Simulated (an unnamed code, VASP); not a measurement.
# Cross-check of C ((10,10) graphene nanotube bundle) between VASP and the unnamed code

Aim: how closely do two programs agree when they are given the same cell, functional and k mesh? Of the first pair: The structure shown is the start of the unnamed-code relaxation below; VASP solves that cell, so the two are compared at the walk's first step.

Main program and level: unnamed code; plane waves, with VASP 6.6.1 beside it; revPBE with D3(BJ).

### Step 1. The structure

The cell holds 120 atoms: 120 C. Cell: a = 16.863 Å, b = 16.863 Å, c = 7.380 Å, α = 90.0°, β = 90.0°, γ = 120.0°. It derives from C (graphene). Graphene sheet (a = 2.46 A) rolled into an (10,10) tube of diameter 13.56 A, 3 periods, hexagonal bundle with 3.3 A between walls; (so at first; earlier steps may have moved the atoms), displaced by a Gaussian of 0.02 A. The structure's axis is c.

### Step 2. The unnamed code: relaxation, revPBE with D3(BJ)

The unnamed code runs on its default PAW (the set named soft_2) files.

The two programs are compared at the cell with which this relaxation starts, whose forces are those of its first step.

The input, input.yaml:

```yaml
crystal:
  lattice:
    - [16.86269, 0.0, 0.0]
    - [-8.43135, 14.60352, 0.0]
    - [0.0, 0.0, 7.38]
  atoms:
    - { symbol: C, position: [0.42334, 0.04691, 0.16889] }
    - { symbol: C, position: [0.44255, 0.09719, 0.99946] }
    - { symbol: C, position: [0.45992, 0.18807, 0.00272] }
    - { symbol: C, position: [0.46497, 0.23109, 0.16428] }
    - { symbol: C, position: [0.4549, 0.31125, 0.16892] }
    - { symbol: C, position: [0.44035, 0.34439, 0.3337] }
    - { symbol: C, position: [0.40023, 0.40078, 0.00089] }
    - { symbol: C, position: [0.37404, 0.42209, 0.1667] }
    - { symbol: C, position: [0.30945, 0.45308, 0.16788] }
    - { symbol: C, position: [0.27308, 0.46197, 0.33411] }
    - { symbol: C, position: [0.18837, 0.46201, 0.00052] }
    - { symbol: C, position: [0.14328, 0.45541, 0.17059] }
    - { symbol: C, position: [0.04943, 0.42522, 0.16734] }
    - { symbol: C, position: [0.99911, 0.40118, 0.33277] }
    - { symbol: C, position: [0.90358, 0.34518, 0.33494] }
    - { symbol: C, position: [0.85606, 0.31089, 0.17078] }
    - { symbol: C, position: [0.76945, 0.23447, 0.16556] }
    - { symbol: C, position: [0.72509, 0.18838, 0.33048] }
    - { symbol: C, position: [0.65464, 0.09624, 0.3316] }
    - { symbol: C, position: [0.6238, 0.0511, 0.16305] }
    - { symbol: C, position: [0.57638, 0.95365, 0.16201] }
    - { symbol: C, position: [0.55743, 0.90187, 0.99748] }
    - { symbol: C, position: [0.53858, 0.81174, 0.33788] }
    - { symbol: C, position: [0.53574, 0.76764, 0.16743] }
    - { symbol: C, position: [0.54729, 0.69006, 0.16804] }
    - { symbol: C, position: [0.55786, 0.65449, 0.33117] }
    - { symbol: C, position: [0.59624, 0.59724, 0.33088] }
    - { symbol: C, position: [0.62461, 0.57626, 0.17111] }
    - { symbol: C, position: [0.68762, 0.54316, 0.16635] }
    - { symbol: C, position: [0.72575, 0.53777, 0.33264] }
[... 84 atom lines left out ...]
    - { symbol: C, position: [0.09758, 0.65402, 0.00505] }
    - { symbol: C, position: [0.14345, 0.68647, 0.82899] }
    - { symbol: C, position: [0.23267, 0.76729, 0.82807] }
    - { symbol: C, position: [0.27337, 0.81324, 0.00238] }
    - { symbol: C, position: [0.3445, 0.90391, 0.66594] }
    - { symbol: C, position: [0.3744, 0.95107, 0.83474] }
kpoints:
  mp_grid: { grid: [1, 1, 2] }
hamiltonian:
  xc: revpbe
  dispersion: d3bj
scf:
  occupations: { method: fermi_dirac, width: 0.025 }
output:
  forces: true
relax:
  f_tol: 0.05
  max_steps: 150
  cell: {}
```

Launch:

```console
$ dft run input.yaml --threads 4 --pin off --max-ram 8192MiB --backend cpu --events-out ev --progress --plain --runs-dir out
```

Numbers of over 12 decimals in the logs are rounded to 6 here.

The log of the run:

```text
Engine: dft, aarch64-unknown-linux-gnu
Pseudopotentials: kind: paw
Pseudopotential: C, paw, valence charge 4, recommended cutoff 420 eV (normal), C.paw
Functional definition: revPBE
  parameter kappa = 1.245
  parameter beta = 0.066725
  exchange = pbe_x(kappa = kappa, mu = beta*pi^2/3)
  correlation = pbe_c(beta = beta)
Crystal: 120 atoms, lattice volume = 1817.359 Å³
Basis set: ecut = 420 eV, 35701 PW (Γ), exchange–correlation on 240×240×100 points (8 copies of the dense FFT grid, shifted against one another)
Bands: 360, of which v1, the nominal top of the filled ones, is band 240 counted from 1 (239 counted from 0)
Symmetry: 1 space group operations
Space group: P1 (ITA 1), of the structure as read, at distance tolerance 1.2e-4 Å
k-points: 2
Non-local potential: C, projectors of the file, l = 0: 2, l = 1: 2, l = 2: 1
PAW form: soft (Blöchl's): semilocal exchange-correlation on the pseudo side does not see the compensation charge
PAW frozen core: C, regenerated for the run's functional, and the local potential with it (the file was generated under x = pbe(κ = 0.804, μ = 0.219515), c = pbe(β = 0.066725))
PAW one-centre angular grid: C, 110 points (default); XC on 64 Gauss nodes
Initial density: superposition of atomic densities (neutral atoms: chi_scale 0, normalization atom), corrected by the library's trained network
Initial wavefunctions: pseudopotential atomic-orbital guess
Functional: x = revpbe(κ = 1.245, μ = 0.219515), c = pbe(β = 0.066725)
SCF iter   1: F=—  HF=-30245.965620 eV  |F-HF|=—  |Δ(HF+E_count)|=         —  Δρ=4.07e-3  dr2=5.95e-1  ethr=1.77e-3  ⟨swp⟩=7.5  Hψ=3662  notcnv=0  defer=192
preconditioner: auto → Resta (q_TF=auto, 2.185 Å⁻¹)  ε∞=2.6  [insulator: Δε(μ)=0.249 eV  Ē_g=15.272 eV  σ=0.025 eV  W_gap=0.99  n_scr=334 (ndim 8)  ℏωp=19.1 eV  f_vac=0.404  D(μ)=0.62/eV (n_scr^D=0)  ε∞_Penn≈2.6  vacuum switching on, ρ_ref=1.7e-2 e/Å³]
SCF iter   2: F=—  HF=-30245.889363 eV  |F-HF|=—  |Δ(HF+E_count)|=   7.63e-2  Δρ=1.96e-3  dr2=1.01e-1  ethr=1.24e-4  ⟨swp⟩=2.5  Hψ=1092  notcnv=0  defer=225
SCF iter   3: F=—  HF=-30245.898196 eV  |F-HF|=—  |Δ(HF+E_count)|=   8.83e-3  Δρ=1.10e-3  dr2=9.88e-2  ethr=2.10e-5  ⟨swp⟩=3.5  Hψ=829  notcnv=0  defer=225
SCF iter   4: F=—  HF=-30245.892392 eV  |F-HF|=—  |Δ(HF+E_count)|=   5.80e-3  Δρ=5.78e-4  dr2=1.75e-2  ethr=2.06e-5  ⟨swp⟩=2.5  Hψ=767  notcnv=0  defer=223
SCF iter   5: F=—  HF=-30245.894335 eV  |F-HF|=—  |Δ(HF+E_count)|=   1.94e-3  Δρ=2.31e-4  dr2=1.20e-3  ethr=3.64e-6  ⟨swp⟩=2.0  Hψ=738  notcnv=0  defer=223
SCF iter   6: F=—  HF=-30245.895345 eV  |F-HF|=—  |Δ(HF+E_count)|=   1.01e-3  Δρ=7.37e-5  dr2=3.02e-4  ethr=2.49e-7  ⟨swp⟩=2.0  Hψ=893  notcnv=0  defer=223
SCF iter   7: F=—  HF=-30245.895360 eV  |F-HF|=—  |Δ(HF+E_count)|=   1.49e-5  Δρ=4.88e-5  dr2=8.91e-5  ethr=6.28e-8  ⟨swp⟩=2.0  Hψ=669  notcnv=0  defer=223
SCF iter   8: F=—  HF=-30245.892727 eV  |F-HF|=—  |Δ(HF+E_count)|=   2.63e-3  Δρ=2.46e-5  dr2=1.51e-5  ethr=1.86e-8  ⟨swp⟩=3.0  Hψ=1068  notcnv=0  defer=223
SCF iter   9: F=—  HF=-30245.892742 eV  |F-HF|=—  |Δ(HF+E_count)|=   1.44e-5  Δρ=7.25e-6  dr2=1.05e-6  ethr=3.15e-9  ⟨swp⟩=2.0  Hψ=730  notcnv=0  defer=223
SCF iter  10: F=—  HF=-30245.892743 eV  |F-HF|=—  |Δ(HF+E_count)|=   1.51e-6  Δρ=2.89e-6  dr2=1.90e-7  ethr=2.20e-10  ⟨swp⟩=2.0  Hψ=977  notcnv=0  defer=223
SCF iter  11: F=-30245.892743 eV  HF=-30245.892743 eV  |F-HF|=2.53e-8  |Δ(HF+E_count)|=   9.44e-8  Δρ=1.55e-6  dr2=7.44e-8  ethr=2.08e-11  ⟨swp⟩=4.0  Hψ=1816  notcnv=0
SCF 1 converged in 11 iterations: F = -30245.892743 eV  dr2 = 7.44e-8
  greatest PAW one-centre occupation: 0.689 electrons in one spin orbital (limit 2), on the C atom at site 101 (counted from 0), in its partial waves of l = 0
relax step   1: F+E_penalty+E_count = -30245.89274326 eV  Δ(F+E_penalty+E_count) = +0.000e0 eV  max|allowed force component| = 4.673e0 eV/Å  Δτ_max = 0.0000 Å  P = +3.614 GPa  Ω = 1817.359 Å³  (11 SCF iters, dr2 threshold 1.00e-7 eV, accepted)
Crystal: 120 atoms, lattice volume = 1767.523 Å³
Basis set: ecut = 420 eV, 34587 PW (Γ), exchange–correlation on 240×240×100 points (8 copies of the dense FFT grid, shifted against one another)
Initial density: handed on by an earlier stage of this run
Initial wavefunctions: those handed on with the density
SCF iter   1: F=—  HF=-30256.310825 eV  |F-HF|=—  |Δ(HF+E_count)|=         —  Δρ=4.07e-2  dr2=2.45e1  ethr=3.10e-3  ⟨swp⟩=5.5  Hψ=2655  notcnv=0  defer=125
preconditioner: auto → Resta (q_TF=auto, 2.196 Å⁻¹)  ε∞=2.7  [insulator: Δε(μ)=0.390 eV  Ē_g=14.891 eV  σ=0.025 eV  W_gap=1.00  n_scr=332 (ndim 8)  ℏωp=19.4 eV  f_vac=0.402  D(μ)=0.05/eV (n_scr^D=0)  ε∞_Penn≈2.7  vacuum switching on, ρ_ref=1.6e-2 e/Å³]
SCF iter   2: F=—  HF=-30249.755386 eV  |F-HF|=—  |Δ(HF+E_count)|=    6.56e0  Δρ=1.71e-2  dr2=2.43e0  ethr=3.10e-3  ⟨swp⟩=2.0  Hψ=1144  notcnv=0  defer=223
[...]
- { symbol: C, position: [1.006790, 0.411497, 0.332218] }
    - { symbol: C, position: [0.909429, 0.355908, 0.331854] }
    - { symbol: C, position: [0.861055, 0.322393, 0.165018] }
    - { symbol: C, position: [0.768799, 0.243694, 0.164735] }
    - { symbol: C, position: [0.725879, 0.198861, 0.331288] }
    - { symbol: C, position: [0.650668, 0.102249, 0.331134] }
    - { symbol: C, position: [0.618731, 0.051454, 0.164425] }
    - { symbol: C, position: [0.567622, 0.949388, 0.164417] }
    - { symbol: C, position: [0.548667, 0.898551, 0.997785] }
    - { symbol: C, position: [0.527036, 0.801769, 0.331257] }
    - { symbol: C, position: [0.525006, 0.756815, 0.164697] }
    - { symbol: C, position: [0.538366, 0.677841, 0.164971] }
    - { symbol: C, position: [0.553161, 0.644197, 0.331801] }
    - { symbol: C, position: [0.594894, 0.588426, 0.332159] }
    - { symbol: C, position: [0.621124, 0.565840, 0.165682] }
    - { symbol: C, position: [0.683709, 0.533413, 0.166080] }
    - { symbol: C, position: [0.720591, 0.524770, 0.332948] }
    - { symbol: C, position: [0.803735, 0.524784, 0.333364] }
    - { symbol: C, position: [0.849240, 0.533436, 0.166899] }
    - { symbol: C, position: [0.944159, 0.565830, 0.167300] }
    - { symbol: C, position: [0.992911, 0.588370, 0.334159] }
    - { symbol: C, position: [0.090272, 0.643963, 0.334523] }
    - { symbol: C, position: [0.138647, 0.677477, 0.168026] }
    - { symbol: C, position: [0.230904, 0.756172, 0.168308] }
[...]
- { symbol: C, position: [0.944159, 0.565830, 0.833966] }
    - { symbol: C, position: [-0.00708872, 0.588370, 1.000826] }
    - { symbol: C, position: [0.090272, 0.643962, 0.00118925] }
    - { symbol: C, position: [0.138647, 0.677477, 0.834693] }
    - { symbol: C, position: [0.230904, 0.756173, 0.834975] }
    - { symbol: C, position: [0.273827, 0.801003, 0.00175519] }
    - { symbol: C, position: [0.349045, 0.897612, 0.668574] }
    - { symbol: C, position: [0.380986, 0.948406, 0.835284] }
```

The job ended after 6.1 min (4 threads of Arm Neoverse V1, shared host; peak memory 6.2 GiB).

### Step 3. VASP: single point, revPBE with D3(BJ), start cell, pair 1

The same cell, functional, mesh and smearing now go to VASP, with its own data sets.

Lines of VASP's logs that name or quote its potential files are left out.

The input, INCAR:

```
SYSTEM = C
PREC = Accurate
ENCUT = 520
EDIFF = 1E-06
NELM = 120
ISMEAR = -1
SIGMA = 0.025
LREAL = Auto
ALGO = Normal
GGA = RE
IVDW = 12
NBANDS = 336
LORBIT = 11
LWAVE = .FALSE.
LCHARG = .FALSE.
ISIF = 2
LASPH = .TRUE.
GGA_COMPAT = .FALSE.
EFERMI = MIDGAP
KPAR = 2
NCORE = 2
```

The input, POSCAR:

```
C
1.0
   16.8626900000      0.0000000000      0.0000000000
   -8.4313500000     14.6035200000      0.0000000000
    0.0000000000      0.0000000000      7.3800000000
C
120
Direct
    0.4233395056      0.0469133469      0.1688888889
    0.4425470436      0.0971888969      0.9994579946
    0.4599202872      0.1880710952      0.0027235772
    0.4649664336      0.2310881212      0.1642818428
    0.4548996252      0.3112468775      0.1689159892
    0.4403490200      0.3443895718      0.3336991870
    0.4002277915      0.4007800859      0.0008943089
    0.3740381079      0.4220900167      0.1666937669
    0.3094522589      0.4530825445      0.1678861789
    0.2730784715      0.4619708125      0.3341056911
    0.1883735051      0.4620118985      0.0005149051
    0.1432824436      0.4554107503      0.1705962060
    0.0494270832      0.4252193992      0.1673441734
    0.9991090277      0.4011772504      0.3327642276
    0.9035811337      0.3451770532      0.3349457995
    0.8560632460      0.3108907989      0.1707859079
    0.7694505412      0.2344708673      0.1655555556
    0.7250913885      0.1883792401      0.3304742547
    0.6546410112      0.0962370716      0.3315989160
    0.6237983954      0.0510972697      0.1630487805
    0.5763807483      0.9536467920      0.1620054201
    0.5574315334      0.9018716036      0.9974796748
    0.5385787427      0.8117426483      0.3378861789
    0.5357398435      0.7676368437      0.1674254743
    0.5472872055      0.6900596568      0.1680352304
    0.5578622760      0.6544928894      0.3311653117
    0.5962415158      0.5972395696      0.3308807588
    0.6246118290      0.5762583268      0.1711111111
    0.6876212750      0.5431567184      0.1663550136
    0.7257505719      0.5377676067      0.3326422764
[... 84 atom lines left out ...]
    0.0975808073      0.6540204006      0.0050542005
    0.1434516865      0.6864714808      0.8289837398
    0.2326716802      0.7672876128      0.8280758808
    0.2733686236      0.8132422868      0.0023848238
    0.3445002067      0.9039122075      0.6659349593
    0.3744018007      0.9510720703      0.8347425474
```

The input, KPOINTS:

```
Automatic mesh
0
Gamma
1 1 2
0 0 0
```

The projector-augmented-wave data sets are C (PBE family, release 64).

Launch:

```console
$ mpirun -np 16 vasp_std
```

The log of the run:

```text
[banner, memory and clock lines left out]
running   16 mpi-ranks, on    1 nodes
[...]
|                                                                             |
|               ----> ADVICE to this user running VASP <----                  |
|                                                                             |
|     You enforced a specific xc type in the INCAR file but a different       |
|     [... a line on the potential file left out ...]
|     I HOPE YOU KNOW WHAT YOU ARE DOING!                                     |
|                                                                             |

 LDA part: xc-table for (Slater+PW92), standard interpolation
 POSCAR, INCAR and KPOINTS ok, starting setup
[...]
entering main loop
       N       E                     dE             d eps       ncg     rms          rms(c)
DAV:   1     0.309170603050E+04    0.30917E+04   -0.22337E+05  1344   0.125E+03
DAV:   2    -0.741865874660E+03   -0.38336E+04   -0.36548E+04  1784   0.300E+02
DAV:   3    -0.111750066345E+04   -0.37563E+03   -0.37105E+03  1624   0.922E+01
DAV:   4    -0.112809137051E+04   -0.10591E+02   -0.10541E+02  1760   0.174E+01
[...]
DAV:  19    -0.105481875086E+04   -0.41747E-04   -0.10102E-06  1168   0.155E-03    0.827E-04
DAV:  20    -0.105481875986E+04   -0.90001E-05   -0.41402E-07   960   0.916E-04    0.465E-04
DAV:  21    -0.105481876022E+04   -0.36107E-06   -0.72475E-08  1080   0.429E-04
   1 F= -.10833565E+04 E0= -.10833552E+04  d E =-.255628E-02
```

From OUTCAR (step 3):

```text
  FREE ENERGIE OF THE ION-ELECTRON SYSTEM (eV)
  ---------------------------------------------------
  free  energy   TOTEN  =     -1083.3565235964 eV

  energy  without entropy=    -1083.3539673131  energy(sigma->0) =    -1083.35524545
```

The run ends at a pressure of 3.83 GPa, with forces up to 5.1 eV/Å.

### Step 4. Differences

Known differences besides the potentials themselves: the cutoff is 420 eV in the unnamed code and 520 eV in VASP (PREC = Accurate, projectors in real space); the unnamed code makes its cores anew for this functional, VASP keeps those of its PBE data sets. Total energies have different zeros and are not compared.

Forces on 10 of the 120 atoms, those with the largest forces and the largest differences (eV/Å; atoms numbered as in POSCAR):

```csv
atom,"unnamed code x, y, z","VASP x, y, z"
C28,"0.105, -0.626, -3.495","0.103, -0.629, -3.509"
C49,"2.527, 0.043, -3.329","2.529, 0.048, -3.331"
C61,"-0.333, 0.694, -3.676","-0.337, 0.694, -3.676"
C62,"-0.625, 2.923, -0.956","-0.638, 2.945, -0.964"
C81,"0.234, -3.376, -2.289","0.244, -3.390, -2.288"
C107,"-1.551, 1.136, 4.673","-1.558, 1.131, 4.690"
C108,"3.747, -1.145, -1.898","3.758, -1.158, -1.911"
C113,"2.422, 0.700, -2.448","2.438, 0.691, -2.460"
C115,"-0.916, -0.880, -4.123","-0.904, -0.877, -4.129"
C116,"0.765, 1.102, 2.770","0.774, 1.092, 2.788"
```

The forces differ by 7.3 meV/Å r.m.s., which is 0.6 % of the r.m.s. force of 1.255 eV/Å (both taken over all components). Where the cell holds vacuum, a pressure given here is an average over it and none of the material.

### Step 5. The unnamed code: relaxation, revPBE with D3(BJ)

This run makes the geometry at which the two programs are then compared.

The structure compared here is the end of the unnamed-code relaxation.

This is the run of step 2 again, met here at its other cell.

### Step 6. VASP: single point, revPBE with D3(BJ), relaxed cell, pair 2

The same cell, functional, mesh and smearing now go to VASP, with its own data sets.

Changes to INCAR since step 3:

```diff
@@ -2,3 +2,3 @@
 PREC = Accurate
-ENCUT = 520
+ENCUT = 600
 EDIFF = 1E-06
```

The input, POSCAR:

```
C
1.0
   17.1485970000      0.0133280000     -0.0189080000
   -8.5627610000     13.9400860000      0.0091500000
   -0.0082750000     -0.0001540000      7.4226650000
C
120
Direct
    0.4321000000      0.0504700000      0.1686200000
    0.4510600000      0.1013100000      0.0019200000
    0.4726900000      0.1980900000      0.0017800000
    0.4747100000      0.2430400000      0.1683400000
    0.4613400000      0.3220100000      0.1680700000
    0.4465400000      0.3556500000      0.3345700000
    0.4048000000      0.4114100000      0.0008800000
    0.3785600000      0.4339900000      0.1673600000
    0.3159800000      0.4664200000      0.1669600000
    0.2791000000      0.4750700000      0.3334300000
    0.1959600000      0.4750600000      0.9996800000
    0.1504600000      0.4664100000      0.1661400000
    0.0555400000      0.4340300000      0.1657400000
    0.0067900000      0.4115000000      0.3322200000
    0.9094300000      0.3559100000      0.3318500000
    0.8610500000      0.3223900000      0.1650200000
    0.7688000000      0.2436900000      0.1647400000
    0.7258800000      0.1988600000      0.3312900000
    0.6506700000      0.1022500000      0.3311300000
    0.6187300000      0.0514500000      0.1644200000
    0.5676200000      0.9493900000      0.1644200000
    0.5486700000      0.8985500000      0.9977900000
    0.5270400000      0.8017700000      0.3312600000
    0.5250100000      0.7568100000      0.1647000000
    0.5383700000      0.6778400000      0.1649700000
    0.5531600000      0.6442000000      0.3318000000
    0.5948900000      0.5884300000      0.3321600000
    0.6211200000      0.5658400000      0.1656800000
    0.6837100000      0.5334100000      0.1660800000
    0.7205900000      0.5247700000      0.3329500000
[... 84 atom lines left out ...]
    0.0902700000      0.6439600000      0.0011900000
    0.1386500000      0.6774800000      0.8346900000
    0.2309000000      0.7561700000      0.8349700000
    0.2738300000      0.8010000000      0.0017600000
    0.3490500000      0.8976100000      0.6685700000
    0.3809900000      0.9484100000      0.8352800000
```

KPOINTS is that of step 3.

Launch:

```console
$ mpirun -np 16 vasp_std
```

The log of the run:

```text
[banner, memory and clock lines left out]
running   16 mpi-ranks, on    1 nodes
[...]
[... a notice as in an earlier step ...]

 LDA part: xc-table for (Slater+PW92), standard interpolation
 POSCAR, INCAR and KPOINTS ok, starting setup
[...]
entering main loop
       N       E                     dE             d eps       ncg     rms          rms(c)
DAV:   1     0.320837587593E+04    0.32084E+04   -0.24177E+05  1344   0.140E+03
DAV:   2    -0.723293262090E+03   -0.39317E+04   -0.37388E+04  1784   0.310E+02
DAV:   3    -0.111424639898E+04   -0.39095E+03   -0.38600E+03  1632   0.945E+01
DAV:   4    -0.112544277833E+04   -0.11196E+02   -0.11145E+02  1768   0.178E+01
[...]
DAV:  19    -0.105784761804E+04   -0.17328E-04   -0.96116E-07  1080   0.152E-03    0.864E-04
DAV:  20    -0.105784762025E+04   -0.22099E-05   -0.17270E-07   976   0.663E-04    0.351E-04
DAV:  21    -0.105784762096E+04   -0.70755E-06   -0.51963E-08   984   0.359E-04
   1 F= -.10878566E+04 E0= -.10878565E+04  d E =-.898892E-04
```

Parts of OUTCAR (step 6):

```text
  FREE ENERGIE OF THE ION-ELECTRON SYSTEM (eV)
  ---------------------------------------------------
  free  energy   TOTEN  =     -1087.8565523277 eV

  energy  without entropy=    -1087.8564624385  energy(sigma->0) =    -1087.85650738
```

The run ends at a pressure of -0.04 GPa, with forces up to 0.012 eV/Å.

### Step 7. Comparison

What differs besides the data sets and the points named for the pairs above, as far as they apply: the cutoff is 420 eV in the unnamed code and 600 eV in VASP (PREC = Accurate, projectors in real space). Total energies have different zeros and are not compared.

Compared:

```csv
quantity,unnamed code,VASP,difference
pressure (GPa),0.00,-0.04,+0.04
gap on the k mesh (eV),0.467,0.468,0.000
```

The largest component of a force difference here is 11 meV/Å. A gap on the mesh is an upper bound, since the band edges may lie between its points. Where the cell holds vacuum, a pressure given here is an average over it and none of the material.

### Step 8. Outcome

```json
{
 "r.m.s. force difference (single point, revPBE with D3(BJ), start cell, pair 1)": "0.58 % of the r.m.s. force",
 "difference in gap on the k mesh (single point, revPBE with D3(BJ), relaxed cell, pair 2)": "-2.0e-4 eV"
}
```

The r.m.s. force difference is 0.58 % of the r.m.s. force (single point, revPBE with D3(BJ), start cell, pair 1), within the 3 % picked in this series as the mark of a large difference. How closely two codes agree says nothing of how well the functional describes the real material.

[Lines on the potential files, build, host, timing and source positions are cut from VASP's logs without a mark.]

[Logs are printed without paths, hosts, clocks, repeated set-up lines and the standing remarks that a program may print on its own settings, such as how far it seeks lower states.]

[Hosts, paths, dates, database ids (printed as entryN), source tags and the programs' standing remarks are cut or masked in the printed files.]

[VASP runs that did not converge can be left out without a line of their own.]
